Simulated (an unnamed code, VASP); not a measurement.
# Mg35Mn in two plane-wave programs

One calculation is typed for both programs; each brings its own data sets and cutoff. How far apart do they land? The structure shown is the end of the VASP relaxation below.

Program: the unnamed code. Level of theory: plane waves, with VASP 6.6.1 beside it; single point at PBEsol. Results are calculated unless marked as measured.

### 1. The structure

The cell holds 36 atoms: 1 Mn and 35 Mg. Cell: a = 9.551 Å, b = 9.551 Å, c = 10.221 Å, α = 90.0°, β = 90.0°, γ = 120.0°. It derives from Mg. Nearest the centre at fractional (0.000, 0.000, 0.000): Mn1 at 0.00 Å, Mg20 at 2.99 Å, Mg36 at 2.99 Å, Mg35 at 2.99 Å, Mg19 at 2.99 Å, Mg23 at 2.99 Å, Mg24 at 2.99 Å, Mg5 at 3.04 Å.

### 2. VASP: relaxation, PBEsol

This run makes the geometry at which the two programs are then compared.

Lines of VASP's logs that name or quote its potential files are left out.

The input, INCAR:

```
SYSTEM = Mg35Mn
PREC = Normal
ENCUT = 300
EDIFF = 1E-05
NELM = 120
ISMEAR = 1
SIGMA = 0.2
LREAL = Auto
ALGO = Fast
GGA = PS
NBANDS = 64
ISPIN = 2
MAGMOM = 0.6 0 0 0 0 0 0 0 0 0 0 0 0 0 0 0 0 0 0.6 0.6 0 0 0.6 0 0 0 0 0 0 0 0 0 0 0 0 0
LASPH = .TRUE.
LMAXMIX = 4
LORBIT = 11
LWAVE = .FALSE.
LCHARG = .TRUE.
KPAR = 4
IBRION = 2
NSW = 50
ISIF = 2
EDIFFG = -0.03
POTIM = 0.4
MAXMIX = 40
ISYM = 2
```

The input, POSCAR:

```
Mg35Mn
1.0
    9.5507405364      0.0000000000      0.0000000000
   -4.7753702682      8.2711839294      0.0000000000
    0.0000000000      0.0000000000     10.2209444728
Mn Mg
1 35
Direct
    0.0000000000      0.0000000000      0.0000000000
    0.0000000000      0.0000000000      0.5000000000
    0.0000000000      0.3333333300      0.0000000000
    0.0000000000      0.3333333300      0.5000000000
    0.0000000000      0.6666666700      0.0000000000
    0.0000000000      0.6666666700      0.5000000000
    0.3333333300      0.0000000000      0.0000000000
    0.3333333300      0.0000000000      0.5000000000
    0.3333333300      0.3333333300      0.0000000000
    0.3333333300      0.3333333300      0.5000000000
    0.3333333300      0.6666666700      0.0000000000
    0.3333333300      0.6666666700      0.5000000000
    0.6666666700      0.0000000000      0.0000000000
    0.6666666700      0.0000000000      0.5000000000
    0.6666666700      0.3333333300      0.0000000000
    0.6666666700      0.3333333300      0.5000000000
    0.6666666700      0.6666666700      0.0000000000
    0.6666666700      0.6666666700      0.5000000000
    0.1111111100      0.2222222200      0.2500000000
    0.1111111100      0.2222222200      0.7500000000
    0.1111111100      0.5555555600      0.2500000000
    0.1111111100      0.5555555600      0.7500000000
    0.1111111100      0.8888888900      0.2500000000
    0.1111111100      0.8888888900      0.7500000000
    0.4444444400      0.2222222200      0.2500000000
    0.4444444400      0.2222222200      0.7500000000
    0.4444444400      0.5555555600      0.2500000000
    0.4444444400      0.5555555600      0.7500000000
    0.4444444400      0.8888888900      0.2500000000
    0.4444444400      0.8888888900      0.7500000000
    0.7777777800      0.2222222200      0.2500000000
    0.7777777800      0.2222222200      0.7500000000
    0.7777777800      0.5555555600      0.2500000000
    0.7777777800      0.5555555600      0.7500000000
    0.7777777800      0.8888888900      0.2500000000
    0.7777777800      0.8888888900      0.7500000000
```

The input, KPOINTS:

```
Automatic mesh
0
Gamma
4 4 4
0 0 0
```

The projector-augmented-wave data sets are Mn and Mg (PBE family, release 64).

On the command line:

```
> mpirun -np 4 vasp_std
```

Numbers of over 12 decimals in the logs are rounded to 6 here.

The log of the run:

```text
[banner, memory and clock lines left out]
running    4 mpi-ranks, on    1 nodes
[...]
|                                                                             |
|               ----> ADVICE to this user running VASP <----                  |
|                                                                             |
|     You enforced a specific xc type in the INCAR file but a different       |
|     [... a line on the potential file left out ...]
|     I HOPE YOU KNOW WHAT YOU ARE DOING!                                     |
|                                                                             |

 LDA part: xc-table for (Slater+PW92), standard interpolation
 POSCAR, INCAR and KPOINTS ok, starting setup
[...]
entering main loop
       N       E                     dE             d eps       ncg     rms          rms(c)
DAV:   1     0.523493961357E+02    0.52349E+02   -0.15990E+04  9216   0.569E+02
DAV:   2    -0.615364931059E+02   -0.11389E+03   -0.10338E+03 10248   0.911E+01
DAV:   3    -0.695124868243E+02   -0.79760E+01   -0.73121E+01 12304   0.224E+01
DAV:   4    -0.697873427701E+02   -0.27486E+00   -0.27085E+00 11704   0.470E+00
[...]
RMM:  20    -0.672571632379E+02    0.12886E-02   -0.39330E-04  9319   0.679E-02    0.922E-01
RMM:  21    -0.672568980773E+02    0.26516E-03   -0.30090E-04  8635   0.439E-02    0.762E-01
RMM:  22    -0.672568934959E+02    0.45814E-05   -0.67988E-05  7471   0.232E-02
   1 F= -.67256893E+02 E0= -.67247617E+02  d E =-.672569E+02  mag=     0.0059
[... from here on, the cycles between the ionic steps are left out ...]
   2 F= -.67360498E+02 E0= -.67351094E+02  d E =-.103605E+00  mag=     0.0021
   3 F= -.67585296E+02 E0= -.67575285E+02  d E =-.328403E+00  mag=    -0.0039
   4 F= -.67628880E+02 E0= -.67618992E+02  d E =-.371987E+00  mag=    -0.0004
   5 F= -.67679362E+02 E0= -.67669283E+02  d E =-.422469E+00  mag=    -0.0018
   6 F= -.67679520E+02 E0= -.67669434E+02  d E =-.422626E+00  mag=    -0.0003
   7 F= -.67689710E+02 E0= -.67679689E+02  d E =-.101905E-01  mag=    -0.0006
   8 F= -.67697990E+02 E0= -.67688175E+02  d E =-.184703E-01  mag=    -0.0003
[...]
reached required accuracy - stopping structural energy minimisation
```

From OUTCAR (step 2):

```text
  Total       -4.8136707     -4.8144300     -5.9131108     -0.0004104     -0.0000820      0.0000391
  in kB       -9.5519316     -9.5534384    -11.7335883     -0.0008143     -0.0001628      0.0000776
  external PRESSURE =     -10.2796527 kB  Pullay stress =       0.0000000 kB

 POSITION                                       TOTAL-FORCE (eV/Angst)
 -----------------------------------------------------------------------------------
      0.00000      0.00000     10.22094         0.000002     -0.000025     -0.000013
     -4.77537      8.27118      5.11047        -0.000017      0.000010     -0.000002
      8.01363      2.62658     10.22094         0.009077      0.012008     -0.000013
     -1.57342      2.73930      5.11047         0.005913      0.011374      0.000003
      6.28147      5.62670      0.00000         0.014930      0.002004      0.000013
     -3.18977      5.53891      5.11047         0.012803     -0.000576     -0.000007
      3.04324      0.01792     10.22094         0.005774     -0.013974      0.000005
     -1.61636      8.26415      5.11047         0.006898     -0.010799     -0.000005
      1.53714      2.62662      0.00000        -0.009202      0.011810     -0.000010
      1.57342      2.73930      5.11047        -0.005890      0.011334      0.000003
     -0.00002      5.51413     10.22094        -0.000007     -0.000011     -0.000006
     -0.00000      5.51412      5.11047        -0.000006      0.000013      0.000002
      6.50750      0.01789      0.00000        -0.005868     -0.013838     -0.000010
      1.61636      8.26416      5.11047        -0.006890     -0.010820      0.000002
[...]
-----------------------------------------------------------------------------------
    total drift:                               -0.000059      0.000028      0.000001

  FREE ENERGIE OF THE ION-ELECTRON SYSTEM (eV)
  ---------------------------------------------------
  free  energy   TOTEN  =       -67.6979903129 eV

  energy  without entropy=      -67.6685451003  energy(sigma->0) =      -67.68817524

 reached required accuracy - stopping structural energy minimisation

 magnetization (x)
# of ion       s       p       d       tot
------------------------------------------
    1        0.000  -0.000  -0.000  -0.000
    2        0.000  -0.000   0.000  -0.000
    3       -0.000  -0.000  -0.000  -0.000
    4       -0.000  -0.000   0.000  -0.000
    5        0.000   0.000   0.000   0.000
    6        0.000   0.000  -0.000   0.000
    7       -0.000   0.000   0.000  -0.000
    8       -0.000  -0.000  -0.000  -0.000
    9        0.000  -0.000  -0.000   0.000
   10        0.000   0.000  -0.000   0.000
   11        0.000   0.000   0.000   0.000
   12       -0.000   0.000  -0.000   0.000
   13       -0.000  -0.000   0.000  -0.000
[...]
--------------------------------------------------
tot         -0.000   0.000  -0.000  -0.000

[... 1 further part left out ...]
```

The moments of VASP's start collapse, so its state is non-magnetic. The data set Mn keeps the semicore shell frozen, which is cheaper and a little less accurate.

[end of part 1 of 2]

[Lines on the potential files, build, host, timing and source positions are cut from VASP's logs without a mark.]

[Logs are printed without paths, hosts, clocks, repeated set-up lines and the standing remarks that a program may print on its own settings, such as how far it seeks lower states.]

[Hosts, paths, dates, database ids (printed as entryN), source tags and the programs' standing remarks are cut or masked in the printed files.]
